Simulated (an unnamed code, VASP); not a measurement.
**PtSe2 in two plane-wave programs**

Wanted: the spread between two codes on one cell, functional and k mesh. Of the first pair: The structure shown is the start of the unnamed-code relaxation below; VASP solves that cell, so the two are compared at the walk's first step.

Method: plane waves, with VASP 6.6.1 beside it; PBE with D3(BJ), in the unnamed code.

### 1. The starting structure

The cell holds 42 atoms: 14 Pt and 28 Se. Cell: a = 9.895 Å, b = 9.895 Å, c = 44.500 Å, α = 90.0°, β = 90.0°, γ = 120.0°. It derives from Pt1Se2. Vacuum lies along c.

### 2. The unnamed code: relaxation, PBE with D3(BJ)

The unnamed code runs on its PAW soft_1 files.

The two programs are compared at the cell with which this relaxation starts, whose forces are those of its first step.

input.yaml reads:

```yaml
crystal:
  lattice:
    - [9.8951099034, 0.0, 0.0]
    - [-4.9475549517, 8.5694165496, 0.0]
    - [0.0, 0.0, 44.5]
  atoms:
    - { symbol: Pt, position: [0.380952381, 0.4761904762, 0.4323595506] }
    - { symbol: Pt, position: [0.5238095238, 0.9047619048, 0.4323595506] }
    - { symbol: Pt, position: [0.6666666667, 0.3333333333, 0.4323595506] }
    - { symbol: Pt, position: [0.8095238095, 0.7619047619, 0.4323595506] }
    - { symbol: Pt, position: [0.9523809524, 0.1904761905, 0.4323595506] }
    - { symbol: Pt, position: [0.0952380952, 0.619047619, 0.4323595506] }
    - { symbol: Pt, position: [0.2380952381, 0.0476190476, 0.4323595506] }
    - { symbol: Se, position: [0.5714285714, 0.7142857143, 0.4617977528] }
    - { symbol: Se, position: [0.7142857143, 0.1428571429, 0.4617977528] }
    - { symbol: Se, position: [0.8571428571, 0.5714285714, 0.4617977528] }
    - { symbol: Se, position: [0.0, 0.0, 0.4617977528] }
    - { symbol: Se, position: [0.1428571429, 0.4285714286, 0.4617977528] }
    - { symbol: Se, position: [0.2857142857, 0.8571428571, 0.4617977528] }
    - { symbol: Se, position: [0.4285714286, 0.2857142857, 0.4617977528] }
    - { symbol: Se, position: [0.619047619, 0.5238095238, 0.4029213483] }
    - { symbol: Se, position: [0.7619047619, 0.9523809524, 0.4029213483] }
    - { symbol: Se, position: [0.9047619048, 0.380952381, 0.4029213483] }
    - { symbol: Se, position: [0.0476190476, 0.8095238095, 0.4029213483] }
    - { symbol: Se, position: [0.1904761905, 0.2380952381, 0.4029213483] }
    - { symbol: Se, position: [0.3333333333, 0.6666666667, 0.4029213483] }
    - { symbol: Se, position: [0.4761904762, 0.0952380952, 0.4029213483] }
    - { symbol: Pt, position: [0.8095238095, 0.0476190476, 0.5676404494] }
    - { symbol: Pt, position: [0.0952380952, 0.4761904762, 0.5676404494] }
    - { symbol: Pt, position: [0.380952381, 0.9047619048, 0.5676404494] }
    - { symbol: Pt, position: [0.6666666667, 0.3333333333, 0.5676404494] }
    - { symbol: Pt, position: [0.9523809524, 0.7619047619, 0.5676404494] }
    - { symbol: Pt, position: [0.2380952381, 0.1904761905, 0.5676404494] }
    - { symbol: Pt, position: [0.5238095238, 0.619047619, 0.5676404494] }
    - { symbol: Se, position: [0.5714285714, 0.8571428571, 0.5970786517] }
    - { symbol: Se, position: [0.8571428571, 0.2857142857, 0.5970786517] }
    - { symbol: Se, position: [0.1428571429, 0.7142857143, 0.5970786517] }
    - { symbol: Se, position: [0.4285714286, 0.1428571429, 0.5970786517] }
    - { symbol: Se, position: [0.7142857143, 0.5714285714, 0.5970786517] }
    - { symbol: Se, position: [0.0, 0.0, 0.5970786517] }
    - { symbol: Se, position: [0.2857142857, 0.4285714286, 0.5970786517] }
    - { symbol: Se, position: [0.619047619, 0.0952380952, 0.5382022472] }
    - { symbol: Se, position: [0.9047619048, 0.5238095238, 0.5382022472] }
    - { symbol: Se, position: [0.1904761905, 0.9523809524, 0.5382022472] }
    - { symbol: Se, position: [0.4761904762, 0.380952381, 0.5382022472] }
    - { symbol: Se, position: [0.7619047619, 0.8095238095, 0.5382022472] }
    - { symbol: Se, position: [0.0476190476, 0.2380952381, 0.5382022472] }
    - { symbol: Se, position: [0.3333333333, 0.6666666667, 0.5382022472] }
  periodic: [true, true, false]
kpoints:
  mp_grid: { grid: [3, 3, 1] }
hamiltonian:
  xc: pbe
  dispersion: d3bj
  pseudopotentials: { kind: paw, paw: { folder: soft_1 } }
scf:
  occupations: { method: fermi_dirac, width: 0.02 }
relax:
  f_tol: 0.02
  max_steps: 100
```

The run is started by

```sh
$ dft run input.yaml --threads 32 --pin off --max-ram 82944MiB --backend cuda --events-out ev --progress --plain --runs-dir out --devices 1 --max-vram 78GiB
```

Numbers of over 12 decimals in the logs are rounded to 6 here.

The program printed:

```text
The last accepted step is kept in <dir> (removed where the run ends without a failure and the disk answers)
GPUs: using 1 of 1 available (devices: 1).
Engine: dft, aarch64-unknown-linux-gnu
Pseudopotentials: kind: paw
Pseudopotential: Pt, paw, valence charge 18, recommended cutoff 420 eV (normal), soft_1/Pt.paw
Pseudopotential: Se, paw, valence charge 16, recommended cutoff 420 eV (normal), soft_1/Se.paw
Functional definition: PBE
  parameter kappa = 0.804
  parameter beta = 0.066725
  exchange = pbe_x(kappa = kappa, mu = beta*pi^2/3)
  correlation = pbe_c(beta = beta)
[...]
Crystal: 42 atoms, lattice volume = 3773.392 Å³
Basis set: ecut = 420 eV, 73901 PW (Γ), exchange–correlation on 144×144×600 points (8 copies of the dense FFT grid, shifted against one another)
Bands: 420, of which v1, the nominal top of the filled ones, is band 350 counted from 1 (349 counted from 0)
Symmetry: 6 space group operations
Space group: P321 (ITA 150), of the structure as read, at distance tolerance 1.6e-4 Å
k-points: 3 of 9 (time reversal used)
Non-local potential: Pt, projectors of the file, l = 0: 3, l = 1: 2, l = 2: 2, l = 3: 1
Non-local potential: Se, projectors of the file, l = 0: 2, l = 1: 2, l = 2: 3, l = 3: 1
PAW form: soft (Blöchl's): semilocal exchange-correlation on the pseudo side does not see the compensation charge
PAW one-centre angular grid: Pt, 590 points (default); XC on 64 Gauss nodes
PAW one-centre angular grid: Se, 590 points (default); XC on 64 Gauss nodes
Initial density: superposition of atomic densities (neutral atoms: chi_scale 0, normalization atom)
Initial wavefunctions: pseudopotential atomic-orbital guess
[...]
Functional: x = pbe(κ = 0.804, μ = 0.219515), c = pbe(β = 0.066725)
SCF iter   1: F=—  HF=-328522.539117 eV  |F-HF|=—  |Δ(HF+E_count)|=         —  Δρ=3.89e-2  dr2=6.32e1  ethr=3.10e-3  ⟨swp⟩=10.3  Hψ=5832  notcnv=0  defer=54
preconditioner: auto → Resta (q_TF=auto, 2.060 Å⁻¹)  ε∞=2.3  [insulator: Δε(μ)=1.293 eV  Ē_g=9.286 eV  σ=0.020 eV  W_gap=1.00  n_scr=562 (ndim 8)  ℏωp=10.6 eV  f_vac=0.727  D(μ)=0.00/eV (n_scr^D=0)  ε∞_Penn≈2.3  vacuum switching on, ρ_ref=6.3e-3 e/Å³]
SCF iter   2: F=—  HF=-328518.260563 eV  |F-HF|=—  |Δ(HF+E_count)|=    4.28e0  Δρ=2.26e-2  dr2=3.79e1  ethr=3.10e-3  ⟨swp⟩=4.0  Hψ=2904  notcnv=0  defer=187
[...]
SCF iter  11: F=-328511.226761 eV  HF=-328511.226762 eV  |F-HF|=1.17e-6  |Δ(HF+E_count)|=   6.50e-6  Δρ=6.68e-6  dr2=3.45e-6  ethr=1.43e-9  ⟨swp⟩=5.0  Hψ=4211  notcnv=0
SCF 1 converged in 11 iterations: F = -328511.226761 eV  dr2 = 3.45e-6
  greatest PAW one-centre occupation: 1.000 electrons in one spin orbital (limit 2), on the Pt atom at site 24 (counted from 0), in its partial waves of l = 0
relax step   1: F+E_penalty+E_count = -328511.22676117 eV  Δ(F+E_penalty+E_count) = +0.000e0 eV  max|allowed force component| = 7.868e-2 eV/Å  Δτ_max = 0.0000 Å  (11 SCF iters, dr2 threshold 1.00e-5 eV, accepted)
[...]
relax step   2: F+E_penalty+E_count = -328511.39413495 eV  Δ(F+E_penalty+E_count) = -1.674e-1 eV  max|allowed force component| = 1.497e-1 eV/Å  Δτ_max = 0.1948 Å  (12 SCF iters, accepted)
[...]
relax step   3: F+E_penalty+E_count = -328511.39520658 eV  Δ(F+E_penalty+E_count) = -1.072e-3 eV  max|allowed force component| = 1.423e-1 eV/Å  Δτ_max = 0.0553 Å  (8 SCF iters, dr2 threshold 1.40e-6 eV, accepted)
[...]
relax step   4: F+E_penalty+E_count = -328511.40495329 eV  Δ(F+E_penalty+E_count) = -9.747e-3 eV  max|allowed force component| = 3.813e-3 eV/Å  Δτ_max = 0.0161 Å  (6 SCF iters, dr2 threshold 1.83e-5 eV, accepted)
[...]
relax step   5: F+E_penalty+E_count = -328511.40495451 eV  Δ(F+E_penalty+E_count) = -1.226e-6 eV  max|allowed force component| = 3.909e-3 eV/Å  Δτ_max = 0.0000 Å  (5 SCF iters, accepted)
SCF converged after 5 iterations
[...]
atom  26  Pt     0.00220409    -0.00102060    -0.00155815
  atom  27  Pt    -0.00021818     0.00241910    -0.00155815
  atom  28  Pt    -0.00175441     0.00277877     0.00307280
  atom  29  Se     0.00075351    -0.00355967     0.00073604
  atom  30  Se     0.00015212     0.00162794    -0.00001289
  atom  31  Se     0.00270601     0.00243240     0.00073604
  atom  32  Se     0.00133378    -0.00094571    -0.00001289
  atom  33  Se    -0.00148590    -0.00068223    -0.00001289
  atom  34  Se    -0.00000000    -0.00000000    -0.00038353
  atom  35  Se    -0.00345952     0.00112728     0.00073604
  atom  36  Se     0.00097182    -0.00038078     0.00240615
  atom  37  Se    -0.00015615     0.00103201     0.00240615
  atom  38  Se    -0.00175965    -0.00019194     0.00196332
  atom  39  Se    -0.00081567    -0.00065124     0.00240615
  atom  40  Se     0.00071360     0.00161987     0.00196332
  atom  41  Se     0.00104605    -0.00142794     0.00196332
  atom  42  Se     0.00000000    -0.00000000     0.00390936
  max |Σ_I F_I| component: 1.47e-17 eV/Å
--- Relaxed structure (5 steps of the walk, 5 accepted, 0 SCFs on fresh bases) ---
  F+E_penalty+E_count = -328511.40495451 eV   max|allowed force component| = 3.909e-3 eV/Å
  cell:  # Å, volume = 3773.3917 Å³
    - [9.895110, 0.0, 0.0]
    - [-4.947555, 8.569417, 0.0]
    - [0.0, 0.0, 44.5]
  atoms:
    - { symbol: Pt, position: [0.380657, 0.475595, 0.437205] }
    - { symbol: Pt, position: [0.524405, 0.905062, 0.437205] }
    - { symbol: Pt, position: [0.666667, 0.333333, 0.436502] }
    - { symbol: Pt, position: [0.808310, 0.762742, 0.436525] }
    - { symbol: Pt, position: [0.954432, 0.191690, 0.436525] }
    - { symbol: Pt, position: [0.094938, 0.619343, 0.437205] }
    - { symbol: Pt, position: [0.237258, 0.045568, 0.436525] }
    - { symbol: Se, position: [0.571176, 0.714160, 0.466472] }
    - { symbol: Se, position: [0.718929, 0.145661, 0.465521] }
    - { symbol: Se, position: [0.854339, 0.573268, 0.465521] }
    - { symbol: Se, position: [2.5109483540063124e-18, 0, 0.466065] }
    - { symbol: Se, position: [0.142984, 0.428824, 0.466472] }
    - { symbol: Se, position: [0.285840, 0.857016, 0.466472] }
    - { symbol: Se, position: [0.426732, 0.281071, 0.465521] }
    - { symbol: Se, position: [0.617553, 0.523966, 0.407359] }
    - { symbol: Se, position: [0.761900, 0.954560, 0.407171] }
    - { symbol: Se, position: [0.906413, 0.382447, 0.407359] }
    - { symbol: Se, position: [0.045440, 0.807340, 0.407171] }
    - { symbol: Se, position: [0.192660, 0.238100, 0.407171] }
    - { symbol: Se, position: [0.333333, 0.666667, 0.408181] }
    - { symbol: Se, position: [0.476034, 0.093587, 0.407359] }
    - { symbol: Pt, position: [0.808928, 0.047323, 0.562795] }
    - { symbol: Pt, position: [0.096076, 0.474977, 0.563475] }
    - { symbol: Pt, position: [0.378901, 0.903924, 0.563475] }
    - { symbol: Pt, position: [0.666667, 0.333333, 0.563498] }
    - { symbol: Pt, position: [0.952677, 0.761605, 0.562795] }
    - { symbol: Pt, position: [0.238395, 0.191072, 0.562795] }
    - { symbol: Pt, position: [0.525023, 0.621099, 0.563475] }
    - { symbol: Se, position: [0.571433, 0.859327, 0.592829] }
    - { symbol: Se, position: [0.857299, 0.284220, 0.592641] }
    - { symbol: Se, position: [0.140673, 0.712106, 0.592829] }
    - { symbol: Se, position: [0.426920, 0.142701, 0.592641] }
    - { symbol: Se, position: [0.715780, 0.573080, 0.592641] }
    - { symbol: Se, position: [-2.9817241342921217e-18, 0, 0.591819] }
    - { symbol: Se, position: [0.287894, 0.428567, 0.592829] }
    - { symbol: Se, position: [0.614405, 0.093399, 0.534479] }
    - { symbol: Se, position: [0.906601, 0.521006, 0.534479] }
    - { symbol: Se, position: [0.190350, 0.952507, 0.533528] }
    - { symbol: Se, position: [0.478994, 0.385595, 0.534479] }
    - { symbol: Se, position: [0.762157, 0.809650, 0.533528] }
    - { symbol: Se, position: [0.047493, 0.237843, 0.533528] }
    - { symbol: Se, position: [0.333333, 0.666667, 0.533935] }
```

Run time: 7 s. Hardware: 1 × NVIDIA GB200 (shared by up to 2 runs) with 32 threads of Arm Neoverse V2, shared host; peak memory 2 GiB.

### 3. VASP: single point, PBE with D3(BJ), start cell, pair 1

The same cell, functional, mesh and smearing now go to VASP, with its own data sets.

Lines of VASP's logs that name or quote its potential files are left out.

INCAR reads:

```
SYSTEM = PtSe2
PREC = Accurate
ENCUT = 400
EDIFF = 1E-06
NELM = 120
ISMEAR = -1
SIGMA = 0.02
LREAL = Auto
ALGO = Normal
GGA = PE
IVDW = 12
NBANDS = 184
LASPH = .TRUE.
LORBIT = 11
LWAVE = .FALSE.
LCHARG = .FALSE.
ISIF = 2
LDIPOL = .TRUE.
IDIPOL = 3
DIPOL = 0.5 0.5 0.5
LVHAR = .TRUE.
GGA_COMPAT = .FALSE.
EFERMI = MIDGAP
NELMDL = -8
KPAR = 2
```

POSCAR reads:

```
PtSe2
1.0
    9.8951099034      0.0000000000      0.0000000000
   -4.9475549517      8.5694165496      0.0000000000
    0.0000000000      0.0000000000     44.5000000000
Pt Se
14 28
Direct
    0.3809522398      0.4761904268      0.4323595506
    0.5238094346      0.9047618945      0.4323595506
    0.6666665471      0.3333333143      0.4323595506
    0.8095236596      0.7619047341      0.4323595506
    0.9523808544      0.1904762018      0.4323595506
    0.0952379669      0.6190476216      0.4323595506
    0.2380951273      0.0476190070      0.4323595506
    0.8095236596      0.0476190070      0.5676404494
    0.0952379669      0.4761904268      0.5676404494
    0.3809522398      0.9047618945      0.5676404494
    0.6666665471      0.3333333143      0.5676404494
    0.9523808544      0.7619047341      0.5676404494
    0.2380951273      0.1904762018      0.5676404494
    0.5238094346      0.6190476216      0.5676404494
    0.5714284509      0.7142856834      0.4617977528
    0.7142855686      0.1428570980      0.4617977528
    0.8571427634      0.5714285521      0.4617977528
    0.9999998804      0.9999999810      0.4617977528
    0.1428570124      0.4285714105      0.4617977528
    0.2857141780      0.8571428490      0.4617977528
    0.4285713093      0.2857142928      0.4617977528
    0.6190475256      0.5238095306      0.4029213483
    0.7619046433      0.9523809452      0.4029213483
    0.9047617849      0.3809523358      0.4029213483
    0.0476189162      0.8095237796      0.4029213483
    0.1904760818      0.2380952181      0.4029213483
    0.3333332138      0.6666666476      0.4029213483
    0.4761903308      0.0952380765      0.4029213483
    0.5714284509      0.8571428490      0.5970786517
    0.8571427634      0.2857142928      0.5970786517
    0.1428570124      0.7142856834      0.5970786517
    0.4285713093      0.1428570980      0.5970786517
    0.7142855686      0.5714285521      0.5970786517
    0.9999998804      0.9999999810      0.5970786517
    0.2857141780      0.4285714105      0.5970786517
    0.6190475256      0.0952380765      0.5382022472
    0.9047617849      0.5238095306      0.5382022472
    0.1904760818      0.9523809452      0.5382022472
    0.4761903308      0.3809523358      0.5382022472
    0.7619046433      0.8095237796      0.5382022472
    0.0476189162      0.2380952181      0.5382022472
    0.3333332138      0.6666666476      0.5382022472
```

KPOINTS reads:

```
Automatic mesh
0
Gamma
3 3 1
0 0 0
```

The projector-augmented-wave data sets are Pt and Se (PBE family, release 64).

The run is started by

```sh
$ mpirun -np 8 vasp_std
```

The program printed:

```text
[banner, memory and clock lines left out]
running    8 mpi-ranks, on    1 nodes
[...]
|                                                                             |
|           W    W    AA    RRRRR   N    N  II  N    N   GGGG   !!!           |
|           W    W   A  A   R    R  NN   N  II  NN   N  G    G  !!!           |
|           W    W  A    A  R    R  N N  N  II  N N  N  G       !!!           |
|           W WW W  AAAAAA  RRRRR   N  N N  II  N  N N  G  GGG   !            |
|           WW  WW  A    A  R   R   N   NN  II  N   NN  G    G                |
|           W    W  A    A  R    R  N    N  II  N    N   GGGG   !!!           |
|                                                                             |
|     For optimal performance we recommend to set                             |
|       NCORE = 2 up to number-of-cores-per-socket                            |
|     NCORE specifies how many cores store one orbital (NPAR=cpu/NCORE).      |
|     This setting can greatly improve the performance of VASP for DFT.       |
|     The default, NCORE=1 might be grossly inefficient on modern             |
|     multi-core architectures or massively parallel machines. Do your        |
|     Unfortunately you need to use the default for GW and RPA                |
|     calculations (for HF NCORE is supported but not extensively tested      |
|     yet).                                                                   |
|                                                                             |

 LDA part: xc-table for (Slater+PW92), standard interpolation
 POSCAR, INCAR and KPOINTS ok, starting setup
[...]
entering main loop
       N       E                     dE             d eps       ncg     rms          rms(c)
DAV:   1     0.244405838279E+04    0.24441E+04   -0.88377E+04  1128   0.100E+03
DAV:   2     0.213542217832E+03   -0.22305E+04   -0.21238E+04  1656   0.212E+02
DAV:   3    -0.196525324712E+03   -0.41007E+03   -0.40410E+03  1304   0.971E+01
DAV:   4    -0.211346265010E+03   -0.14821E+02   -0.14400E+02  1376   0.199E+01
[...]
DAV:  29    -0.200042524315E+03   -0.19918E-05    0.75697E-08   624   0.222E-04    0.120E-04
DAV:  30    -0.200042525491E+03   -0.11754E-05    0.92515E-08   624   0.159E-04    0.241E-04
DAV:  31    -0.200042525953E+03   -0.46227E-06    0.10956E-07   616   0.111E-04
   1 F= -.21437651E+03 E0= -.21437651E+03  d E =-.792063E-10
```

OUTCAR, selected parts (step 3):

```text
 Edisp (eV)  -14.33399

  Total     -10.55363   -10.55363    -5.28908     0.00000     0.00000     0.00000
  in kB      -4.48106    -4.48106    -2.24574     0.00000     0.00000     0.00000
  external pressure =       -3.74 kB  Pullay stress =        0.00 kB

 POSITION                                       TOTAL-FORCE (eV/Angst)
 -----------------------------------------------------------------------------------
      1.41359      4.08067     19.24000        -0.014791      0.011897      0.077022
      0.70679      7.75328     19.24000        -0.002908     -0.018758      0.077022
      4.94755      2.85647     19.24000         0.000000      0.000000      0.072897
      4.24076      6.52908     19.24000         0.001964     -0.008534      0.057312
      8.48152      1.63227     19.24000        -0.008373      0.002566      0.057312
     -2.12038      5.30488     19.24000         0.017699      0.006861      0.077022
      2.12038      0.40807     19.24000         0.006409      0.005968      0.057312
      7.77473      0.40807     25.26000         0.017699     -0.006861     -0.077022
     -1.41359      4.08067     25.26000        -0.008373     -0.002566     -0.057312
     -0.70679      7.75328     25.26000         0.001964      0.008534     -0.057312
      4.94755      2.85647     25.26000         0.000000      0.000000     -0.072897
      5.65435      6.52908     25.26000        -0.002908      0.018758     -0.077022
      1.41359      1.63227     25.26000        -0.014791     -0.011897     -0.077022
      2.12038      5.30488     25.26000         0.006409     -0.005968     -0.057312
[...]
-----------------------------------------------------------------------------------
    total drift:                                0.014066      0.002104      0.004362

  FREE ENERGIE OF THE ION-ELECTRON SYSTEM (eV)
  ---------------------------------------------------
  free  energy   TOTEN  =      -214.3765142973 eV

  energy  without entropy=     -214.3765142973  energy(sigma->0) =     -214.37651430

[... 3 further parts left out ...]
[key lines of the parts left out:]
E-fermi :  -2.3694
```

### 4. Comparison

Known differences besides the potentials themselves: the unnamed code cuts the interaction across the vacuum, VASP repeats the sheet with a dipole correction (LDIPOL); the data sets hold 700 valence electrons in the unnamed code (on its PAW soft_1 files) and 308 in VASP; the cutoff is 420 eV in the unnamed code and 400 eV in VASP (PREC = Accurate, projectors in real space). Total energies have different zeros and are not compared.

Forces on 10 of the 42 atoms, those with the largest forces and the largest differences (eV/Å; atoms numbered as in POSCAR):

```
atom         unnamed x, y, z            VASP x, y, z
 Pt6     0.018, 0.007, 0.079     0.018, 0.007, 0.077
Se16    0.071, 0.026, -0.066    0.071, 0.026, -0.068
Se17   -0.059, 0.049, -0.066   -0.058, 0.048, -0.068
Se21  -0.013, -0.075, -0.066  -0.013, -0.075, -0.068
Se23    -0.007, 0.026, 0.028    -0.007, 0.026, 0.025
Se29   -0.019, 0.019, -0.028   -0.019, 0.019, -0.025
Se31  -0.007, -0.026, -0.028  -0.007, -0.026, -0.025
Se36   -0.059, -0.049, 0.066   -0.058, -0.048, 0.068
Se37    0.071, -0.026, 0.066    0.071, -0.026, 0.068
Se39    -0.013, 0.075, 0.066    -0.013, 0.075, 0.068
```

The forces differ by 1.2 meV/Å r.m.s., which is 3.4 % of the r.m.s. force of 0.036 eV/Å (both taken over all components). Where the cell holds vacuum, a pressure given here is an average over it and none of the material.

### 5. The unnamed code: relaxation, PBE with D3(BJ)

This run makes the geometry at which the two programs are then compared.

The structure compared here is the end of the unnamed-code relaxation.

This is the run of step 2 again, met here at its other cell.

(Part 1 of 2 ends here.)

[Lines on the potential files, build, host, timing and source positions are cut from VASP's logs without a mark.]

[Logs are printed without paths, hosts, clocks, repeated set-up lines and the standing remarks that a program may print on its own settings, such as how far it seeks lower states.]

[Hosts, paths, dates, database ids (printed as entryN), source tags and the programs' standing remarks are cut or masked in the printed files.]

[VASP runs that did not converge can be left out without a line of their own.]
